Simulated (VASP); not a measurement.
A convergence study with VASP on MgB$_{2}$ (AlB2 type): a few settings are varied, all else stays as given below, so the limit is that of these other settings. The cell's lengths are 1 % over those of the tabulated start and one atom is moved, so it is off equilibrium.

```xyz
3
Lattice="1.5604 -2.7028 0.0000 1.5604 2.7028 0.0000 0.0000 0.0000 3.5552" Properties=species:S:1:pos:R:3 pbc="T T T"
Mg     0.0000     0.0000     0.0000
B      1.5604     0.9009     1.7776
B      1.6210    -0.9009     1.7776
```

The numbers are results of PBE GGA, VASP's PBE PAW potentials (set 64) (plane waves; VASP 6.6.1), not measurements. The last row used: LREAL = Auto, 700 eV cut-off, 10×10×8 Γ-centred mesh, first-order Methfessel-Paxton smearing of 0.10 eV, potentials Mg B.

```
setting                                        E (eV/atom)  pressure (GPa)  largest force (eV/Å)  plane waves
---------------------------------------------  -----------  --------------  --------------------  -----------
ENCUT = 400, LREAL = .FALSE., PREC = Normal        -5.0966           -5.56                     ?          555
ENCUT = 500, LREAL = .FALSE., PREC = Normal        -5.0966           -5.57                 0.355          781
ENCUT = 600, LREAL = .FALSE., PREC = Normal        -5.0974           -5.60                 0.354         1016
ENCUT = 700, LREAL = .FALSE., PREC = Normal        -5.0978           -5.57                 0.355         1287
ENCUT = 500, LREAL = .FALSE., PREC = Accurate      -5.0966           -5.57                 0.355          781
ENCUT = 600, LREAL = .FALSE., PREC = Accurate      -5.0974           -5.60                 0.354         1016
ENCUT = 400, LREAL = Auto, PREC = Normal           -5.0967           -5.52                 0.352          555
ENCUT = 500, LREAL = Auto, PREC = Normal           -5.0966               ?                 0.354          781
ENCUT = 600, LREAL = Auto, PREC = Normal           -5.0975           -5.53                 0.363         1016
ENCUT = 700, LREAL = Auto, PREC = Normal           -5.0981           -5.60                 0.349         1287
ENCUT = 400, LREAL = Auto, PREC = Accurate         -5.0968           -5.57                 0.355          555
ENCUT = 500, LREAL = Auto, PREC = Accurate         -5.0967           -5.56                 0.355          781
ENCUT = 600, LREAL = Auto, PREC = Accurate         -5.0975           -5.58                 0.353         1016
ENCUT = 700, LREAL = Auto, PREC = Accurate         -5.0978           -5.56                 0.355         1287
```

Problem. Fill in the missing entries.

Solution. 
- ENCUT = 500, LREAL = Auto, PREC = Normal, pressure (GPa): -5.55
- ENCUT = 400, LREAL = .FALSE., PREC = Normal, largest force (eV/Å): 0.356

Left out are rungs that failed or repeat a setting and relaxations that didn't move; long series are thinned to 24 rows.

The compound is MgB2 in the AlB2 type structure. The cell was not relaxed at this level, it is distorted from the ideal structure.
